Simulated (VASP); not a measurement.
# Si12O23 (a cell with a defect) in VASP: single point with PBE

Aim: the single point of Si12O23 (a cell with a defect) with PBE.

Everything below comes from runs of VASP 6.6.1. Logs are shortened: lines on timing, memory, paths and dates and some standing lists are left out, and cuts for length are marked.

### Step 1. The cell of the first run

The cell holds a defect, 35 atoms: a = 7.309 Å, b = 7.309 Å, c = 8.514 Å, α = 90.00°, β = 90.00°, γ = 84.53°.

### Step 2. Single point, PBE

Input file INCAR:

```
SYSTEM = Si12O23
PREC     = Accurate       ! precision mode
ENCUT    = 520            ! plane-wave cutoff, eV
EDIFF    = 1E-7           ! SCF threshold, eV
ISMEAR   = 0              ! smearing method
SIGMA    = 0.01           ! smearing width, eV
LREAL    = Auto         
LASPH    = .TRUE.         ! aspherical terms in the spheres
NELM     = 100            ! most SCF steps
ALGO     = Normal         ! electronic algorithm
ISIF     = 2              ! what is computed and relaxed
LWAVE    = .FALSE.        ! write WAVECAR
LCHARG   = .FALSE.        ! write CHGCAR
GGA      = PE             ! functional
NBANDS   = 116            ! bands
NELECT   = 184.0        
LUSENCCL = .FALSE.
```

Input file KPOINTS:

```
Automatic mesh
0
G
  2 2 2
  0 0 0
```

Input file POSCAR:

```
Si12O23
1.0
   -4.9158000000      0.0000000000     -5.4091000000
    4.9158000000      0.0000000000     -5.4091000000
    0.0000000000     -8.5144153598      0.0000000000
Si O
12 23
Direct
    0.5628438545      0.1041146974      0.0071651813
    0.0988831311      0.5823433555      0.0219391289
    0.8189218833      0.8629411842      0.4997929415
    0.3028193586      0.3390709521      0.4854939673
    0.9585332422      0.5190925268      0.6736328547
    0.2960565141      0.0368240141      0.7369199269
    0.0287126584      0.2720730889      0.2274953055
    0.5513309147      0.7854807317      0.2370427230
    0.8792123492      0.1165180304      0.7781633504
    0.2643214180      0.6463601035      0.7745910610
    0.1372514118      0.8700690565      0.2686443062
    0.6214851383      0.3719023482      0.2693890554
    0.0899838989      0.0308385481      0.8067008625
    0.8244029646      0.2636320774      0.2985177750
    0.3415882832      0.7733252962      0.2996174459
    0.7765087534     -0.0001137772      0.6481085971
    0.2055410884      0.4978701804      0.6307635862
    0.0361131637      0.7446525307      0.1395352037
    0.5094579787      0.2579880279      0.1426149495
    0.8297540633      0.6454732717      0.5614313226
    0.2964190879      0.1425550483      0.5688451346
    0.0288442613      0.3882098507      0.0617141409
    0.5522689101      0.8968357401      0.0722773129
    0.7699399252      0.1274483805      0.9424292729
    0.3141495237      0.5746766598      0.9510677099
    0.0245457391      0.8820057870      0.4330179903
    0.5046336819      0.3847828910      0.4368883357
    0.3615603166      0.8137518578      0.7060258003
    0.8906353989      0.3269813566      0.7095878897
    0.6475049459      0.5782839661      0.2096015512
    0.1372997802      0.0737028887      0.1934120508
    0.4221150909      0.1366646345      0.8583144247
    1.0228241585      0.6475702503      0.8291230925
    0.6589257967      0.8936036968      0.3710476303
    0.1446613150      0.3834207474      0.3561881186
```

Potentials or basis: VASP PAW PBE potentials, release 64 (Si, O).

Run with:

```sh
> cat potpaw_PBE.64/Si/POTCAR potpaw_PBE.64/O/POTCAR > POTCAR
> mpirun -np 1 vasp_std > vasp.out
```

OUTCAR:

```text
SYSTEM = Si12O23
   PREC = Accurate
   ENCUT = 520
   EDIFF = 1E-7
   ISMEAR = 0
   LREAL = Auto
   LASPH = .TRUE.
   NELM = 100
   ISIF = 2
   GGA = PE
   NELECT = 184.0

 ion  position               nearest neighbor table
   1  0.563  0.104  0.007-  23 1.62  19 1.63  24 1.64  32 1.64  12 3.03   9 3.03   8 3.05   6 3.09

   2  0.099  0.582  0.022-  18 1.59  22 1.59  25 1.68  33 1.78  10 2.49   7 2.95  11 3.00
   3  0.819  0.863  0.500-  34 1.60  16 1.62  26 1.63  20 1.67   5 3.01  11 3.05   8 3.06   9 3.07

   4  0.303  0.339  0.485-  27 1.60  21 1.61  35 1.61  17 1.80  12 3.00   7 3.04   6 3.08
   5  0.959  0.519  0.674-  29 1.56  20 1.58  33 1.71  17 1.83  10 2.65   3 3.01
   6  0.296  0.037  0.737-  32 1.61  13 1.62  21 1.63  28 1.68  10 2.90   9 3.07   4 3.08   1 3.09

   7  0.029  0.272  0.227-  31 1.61  14 1.62  35 1.65  22 1.65   2 2.95  11 2.99  12 3.02   4 3.04

   8  0.551  0.785  0.237-  23 1.62  30 1.62  34 1.63  15 1.63  12 3.03  11 3.04   1 3.05   3 3.06

   9  0.879  0.117  0.778-  24 1.61  16 1.62  13 1.62  29 1.65   1 3.03   3 3.07   6 3.07
  10  0.264  0.646  0.775-  28 1.58  25 1.62  17 1.72  33 1.82   2 2.49   5 2.65   6 2.90
  11  0.137  0.870  0.269-  15 1.61  31 1.62  26 1.62  18 1.65   7 2.99   2 3.00   8 3.04   3 3.05

  12  0.621  0.372  0.269-  30 1.62  19 1.63  14 1.63  27 1.66   4 3.00   7 3.02   1 3.03   8 3.03

  13  0.090  0.031  0.807-   6 1.62   9 1.62
  14  0.824  0.264  0.299-   7 1.62  12 1.63
  15  0.342  0.773  0.300-  11 1.61   8 1.63
  16  0.777  1.000  0.648-   3 1.62   9 1.62
  17  0.206  0.498  0.631-  10 1.72   4 1.80   5 1.83
  18  0.036  0.745  0.140-   2 1.59  11 1.65
  19  0.509  0.258  0.143-  12 1.63   1 1.63
  20  0.830  0.645  0.561-   5 1.58   3 1.67
  21  0.296  0.143  0.569-   4 1.61   6 1.63
  22  0.029  0.388  0.062-   2 1.59   7 1.65
  23  0.552  0.897  0.072-   1 1.62   8 1.62
  24  0.770  0.127  0.942-   9 1.61   1 1.64
  25  0.314  0.575  0.951-  10 1.62   2 1.68
  26  0.025  0.882  0.433-  11 1.62   3 1.63
  27  0.505  0.385  0.437-   4 1.60  12 1.66
  28  0.362  0.814  0.706-  10 1.58   6 1.68
  29  0.891  0.327  0.710-   5 1.56   9 1.65
  30  0.648  0.578  0.210-  12 1.62   8 1.62
  31  0.137  0.074  0.193-   7 1.61  11 1.62
  32  0.422  0.137  0.858-   6 1.61   1 1.64
  33  0.023  0.648  0.829-   5 1.71   2 1.78  10 1.82
  34  0.659  0.894  0.371-   3 1.60   8 1.63
  35  0.145  0.383  0.356-   4 1.61   7 1.65

  LATTYP: Found a base centered orthorhombic cell.
 ALAT       =     9.8316000000
 B/A-ratio  =     1.1003498922
 C/A-ratio  =     0.8660254038

  Lattice vectors:

 A1 = (  -4.9158000000,   0.0000000000,   5.4091000000)
 A2 = (  -4.9158000000,   0.0000000000,  -5.4091000000)
 A3 = (   0.0000000000,  -8.5144153598,   0.0000000000)

Analysis of symmetry for initial positions (statically):
=====================================================================
 Subroutine PRICEL returns:
 Original cell was already a primitive cell.

 Routine SETGRP: Setting up the symmetry group for a
 base centered orthorhombic supercell.

 Subroutine GETGRP returns: Found  1 space group operations
 (whereof  1 operations were pure point group operations)
 out of a pool of  8 trial point group operations.

The static configuration has the point symmetry C_1 .

Analysis of symmetry for dynamics (positions and initial velocities):
=====================================================================
 Subroutine PRICEL returns:
 Original cell was already a primitive cell.

 Routine SETGRP: Setting up the symmetry group for a
 base centered orthorhombic supercell.

 Subroutine GETGRP returns: Found  1 space group operations
 (whereof  1 operations were pure point group operations)
 out of a pool of  8 trial point group operations.

The dynamic configuration has the point symmetry C_1 .

 Subroutine INISYM returns: Found  1 space group operations
 (whereof  1 operations are pure point group operations),
 and found     1 'primitive' translations

----------------------------------------------------------------------------------------

                                     Primitive cell

  volume of cell :     452.7975

  direct lattice vectors                    reciprocal lattice vectors
    -4.915800000  0.000000000 -5.409100000    -0.101712844 -0.000000000 -0.092436819
     4.915800000  0.000000000 -5.409100000     0.101712844  0.000000000 -0.092436819
     0.000000000 -8.514415360  0.000000000     0.000000000 -0.117447876 -0.000000000

  length of vectors
     7.309134863  7.309134863  8.514415360     0.137441145  0.137441145  0.117447876

  position of ions in fractional coordinates (direct lattice)
     0.562843855  0.104114697  0.007165181
     0.098883131  0.582343356  0.021939129
     0.818921883  0.862941184  0.499792941
     0.302819359  0.339070952  0.485493967
     0.958533242  0.519092527  0.673632855
     0.296056514  0.036824014  0.736919927
[... 27 lines left out ...]
     0.658925797  0.893603697  0.371047630
     0.144661315  0.383420747  0.356188119

  ion indices of the primitive-cell ions
   primitive index   ion index
                 1           1
                 2           2
                 3           3
                 4           4
                 5           5
                 6           6
[... 27 lines left out ...]
                34          34
                35          35

----------------------------------------------------------------------------------------

 KPOINTS: Automatic mesh

Automatic generation of k-mesh.
 Grid dimensions read from file:
 generate k-points for:    2    2    2

 Generating k-lattice:

  Cartesian coordinates                     Fractional coordinates (reciprocal lattice)
    -0.050856422 -0.000000000 -0.046218410     0.500000000 -0.000000000  0.000000000
     0.050856422  0.000000000 -0.046218410    -0.000000000  0.500000000  0.000000000
     0.000000000 -0.058723938 -0.000000000     0.000000000  0.000000000  0.500000000

  Length of vectors
     0.068720572  0.068720572  0.058723938

  Shift w.r.t. Gamma in fractional coordinates (k-lattice)
     0.000000000  0.000000000  0.000000000

 Subroutine IBZKPT returns following result:
 ===========================================

 Found      8 irreducible k-points:

 Following reciprocal coordinates:
            Coordinates               Weight
  0.000000  0.000000  0.000000      1.000000
  0.500000  0.000000  0.000000      1.000000
  0.000000  0.500000  0.000000      1.000000
  0.500000  0.500000  0.000000      1.000000
  0.000000  0.000000  0.500000      1.000000
  0.500000  0.000000  0.500000      1.000000
  0.000000  0.500000  0.500000      1.000000
  0.500000  0.500000  0.500000      1.000000
   k-points           NKPTS =      8   k-points in BZ     NKDIM =      8   number of bands    NBANDS=    116
   number of dos      NEDOS =    301   number of ions     NIONS =     35
   total plane-waves  NPLWV = 186624
   dimension x,y,z NGX =    54 NGY =   54 NGZ =   64
   dimension x,y,z NGXF=   108 NGYF=  108 NGZF=  128
   ions per type =              12  23
   NGX,Y,Z   is equivalent  to a cutoff of  12.28, 12.28, 12.50 a.u.
   NGXF,Y,Z  is equivalent  to a cutoff of  24.56, 24.56, 24.99 a.u.
 SYSTEM =  Si12O23
   PREC   = accura    normal or accurate (medium, high low for compatibility)
   ISTART =      0    job   : 0-new  1-cont  2-samecut
   ICHARG =      2    charge: 1-file 2-atom 10-const
   ISPIN  =      1    spin polarized calculation?
   LNONCOLLINEAR =      F non collinear calculations
   LSORBIT =      F    spin-orbit coupling
   LASPH  =      T    aspherical Exc in radial PAW
   ENCUT  =  520.0 eV  38.22 Ry    6.18 a.u.  13.59 13.59 15.83*2*pi/ulx,y,z
   NELM   =    100;   NELMIN=  2; NELMDL= -5     # of ELM steps
   EDIFF  = 0.1E-06   stopping-criterion for ELM
   LREAL  =      T    real-space projection
   EDIFFG = 0.1E-05   stopping-criterion for IOM
   NSW    =      0    number of steps for IOM
   IBRION =     -1    ionic relax: 0-MD 1-quasi-New 2-CG
   NFREE  =      0    steps in history (QN), initial steepest desc. (CG)
   ISIF   =      2    stress and relaxation
   ISYM   =      2    0-nonsym 1-usesym 2-fastsym
   POTIM  = 0.5000    time-step for ionic-motion
   TEBEG  =    0.0;   TEEND  =   0.0 temperature during run
   PSTRESS=    0.0 pullay stress
   NELECT =     184.0000    total number of electrons
   NUPDOWN=      -1.0000    fix difference up-down
   EMIN   =  10.00;   EMAX   =-10.00  energy-range for DOS
   EFERMI =   0.00;   METHOD = LEGACY
   ISMEAR =     0;   SIGMA  =   0.01  broadening in eV -4-tet -1-fermi 0-gaus
   EFERMI_NEDOS =   21; number of points for ismear=-14 and -15
   IALGO  =     38    algorithm
   IMIX   =      4    mixing-type and parameters
     AMIX     =   0.40;   BMIX     =  1.00
     AMIX_MAG =   1.60;   BMIX_MAG =  1.00
  volume/ion in A,a.u.               =      12.94        87.30
  Fermi-wavevector in a.u.,A,eV,Ry     =   1.212587  2.291456 20.005547  1.470366
  Thomas-Fermi vector in A             =   2.348066
   LORBIT       =      0    0 simple, 1 ext, 2 COOP (PROOUT), +10 PAW based schemes
   GGA     = PE    functional components
   LHFCALC =     F    Hartree Fock is set to
   AEXX    =    0.0000 exact exchange contribution
   IVDW    =     0    specifies the selected vdW correction
   LEPSILON=     F    determine dielectric tensor
   LRPA    =     F    only Hartree local field effects (RPA)
 non-spin polarized calculation
 Gauss-broadening in eV      SIGMA  =   0.01
  energy-cutoff  :      520.00
  volume of cell :      452.80
 maximum number of plane-waves:     12221
   NGX = 27   NGY = 27   NGZ = 31

 number of electron     183.9999987 magnetization

 Free energy of the ion-electron system (eV)
  ---------------------------------------------------
  ext. energy  EPLUGINS =         0.00000000
  ---------------------------------------------------
  free energy    TOTEN  =      -279.83290218 eV

  energy without entropy =     -279.83290218  energy(sigma->0) =     -279.83290218

 E-fermi :   1.3173     XC(G=0):  -9.0008

 val. band max:        1.2729750435   @ k =   0.5000   0.5000   0.0000
 cond. band min:       5.6907068774   @ k =   0.0000   0.0000   0.0000
 fundamental gap:      4.4177318339
 Fermi energy:         1.3172591567

 k-point     1 :       0.0000    0.0000    0.0000
  band No.  band energies     occupation
      1     -20.0335      2.00000
      2     -18.6485      2.00000
      3     -18.0670      2.00000
      4     -17.9137      2.00000
      5     -17.9045      2.00000
      6     -17.4754      2.00000
[... 845 lines left out ...]
    103       9.7413      0.00000
    104       9.9027      0.00000
 [bands above 104 left out]

------------------------ aborting loop because EDIFF is reached ----------------------------------------

  FORCE on cell =-STRESS in cart. coord.  units (eV):
  Direction    XX          YY          ZZ          XY          YZ          ZX
  --------------------------------------------------------------------------------------
  -------------------------------------------------------------------------------------
  Total      -11.6040319    -12.8183829     -8.4355270      3.2607968     -0.0949683     -1.3222741
  in kB      -41.0596696    -45.3565255    -29.8482420     11.5379933     -0.3360354     -4.6787307
  external PRESSURE =     -38.7548124 kB  Pullay stress =       0.0000000 kB

 VOLUME and BASIS-vectors are now :
 -----------------------------------------------------------------------------
  energy-cutoff  :      520.00
  volume of cell :      452.80
      direct lattice vectors                 reciprocal lattice vectors
    -4.915800000  0.000000000 -5.409100000    -0.101712844 -0.000000000 -0.092436819
     4.915800000  0.000000000 -5.409100000     0.101712844  0.000000000 -0.092436819
     0.000000000 -8.514415360  0.000000000     0.000000000 -0.117447876 -0.000000000

 POSITION                                       TOTAL-FORCE (eV/Angst)
 -----------------------------------------------------------------------------------
     -2.25502     -0.06101     -3.60765         0.025866      0.005967     -0.003114
      2.37659     -0.18680     -3.68482         0.029785      0.008367      0.021819
      0.21639     -4.25544     -9.09737         0.031763     -0.019798      0.027121
      0.17821     -4.13370     -3.47205         0.014939     -0.031879     -0.005714
     -2.16020     -5.73559     -7.99263        -0.003079     -0.003908      0.021310
     -1.27434     -6.27444     -1.80058        -0.029423      0.022879     -0.008290
[... 27 lines left out ...]
      1.15363     -3.15925     -8.39779        -0.001474      0.021492      0.013910
      1.17369     -3.03273     -2.85645         0.005700      0.012708      0.013141
 -----------------------------------------------------------------------------------
    total drift:                               -0.009436      0.010506      0.004839

  FREE ENERGIE OF THE ION-ELECTRON SYSTEM (eV)
  ---------------------------------------------------
  free  energy   TOTEN  =      -279.8329021757 eV

  energy  without entropy=     -279.8329021757  energy(sigma->0) =     -279.83290218
```

It took 2.6 min on 1 × NVIDIA H100 80GB with 1 thread of AMD EPYC 7R13 (Zen 3), shared host; peak memory 1.5 GiB.

What came out:

| Quantity | Value |
| --- | --- |
| Free energy | -279.8329 eV |
| Largest force | 0.078 eV/Å |

Forces in eV/Å, atoms in the order of the input:
```
Si   0.026  0.006 -0.003
Si   0.030  0.008  0.022
Si   0.032 -0.020  0.027
Si   0.015 -0.032 -0.006
Si  -0.003 -0.004  0.021
Si  -0.029  0.023 -0.008
Si   0.008  0.024 -0.010
Si  -0.013  0.006 -0.003
Si   0.031 -0.003 -0.022
Si  -0.021  0.056 -0.011
Si   0.000 -0.003  0.013
Si  -0.008 -0.031  0.008
O   -0.003  0.009  0.004
O    0.007  0.004  0.007
O   -0.012  0.006 -0.009
O   -0.009 -0.002 -0.010
O   -0.012  0.017  0.013
O    0.015 -0.028 -0.030
O   -0.003  0.003  0.003
O    0.043  0.031 -0.029
O    0.007 -0.011  0.000
O   -0.010 -0.016  0.022
O    0.005 -0.005 -0.004
O    0.011 -0.010  0.014
O   -0.051 -0.058 -0.011
O    0.000  0.007  0.002
O   -0.011  0.023 -0.024
O    0.023  0.016 -0.046
O   -0.047 -0.024  0.041
O    0.012 -0.005 -0.004
O   -0.009 -0.004  0.002
O   -0.012 -0.014 -0.007
O   -0.017 -0.005  0.012
O   -0.001  0.021  0.014
O    0.006  0.013  0.013
```

Levels at points of the mesh, in eV from the Fermi level:
| k point | band 90 | band 91 | band 92 | band 93 | band 94 | band 95 |
| --- | --- | --- | --- | --- | --- | --- |
| (0.00, 0.00, 0.00) | -0.56 | -0.28 | -0.16 | 4.37 | 6.22 | 6.84 |
| (0.50, 0.00, 0.00) | -0.39 | -0.24 | -0.13 | 4.80 | 6.05 | 6.61 |
| (0.00, 0.50, 0.00) | -0.36 | -0.28 | -0.09 | 4.86 | 6.31 | 6.49 |
| (0.50, 0.50, 0.00) | -0.33 | -0.20 | -0.04 | 5.09 | 6.24 | 6.69 |
| (0.00, 0.00, 0.50) | -0.43 | -0.23 | -0.17 | 4.70 | 6.15 | 6.34 |
| (0.50, 0.00, 0.50) | -0.43 | -0.21 | -0.14 | 4.95 | 6.15 | 6.56 |
| (0.00, 0.50, 0.50) | -0.38 | -0.26 | -0.09 | 4.98 | 6.41 | 6.52 |
| (0.50, 0.50, 0.50) | -0.34 | -0.20 | -0.08 | 5.15 | 6.28 | 6.63 |

Caveat: the k points lie up to 0.43 Å⁻¹ apart; the cell carries a net charge on a neutralising background, which shifts energy and pressure; the cell is charged against a uniform background, so pressure and absolute levels hang on convention.
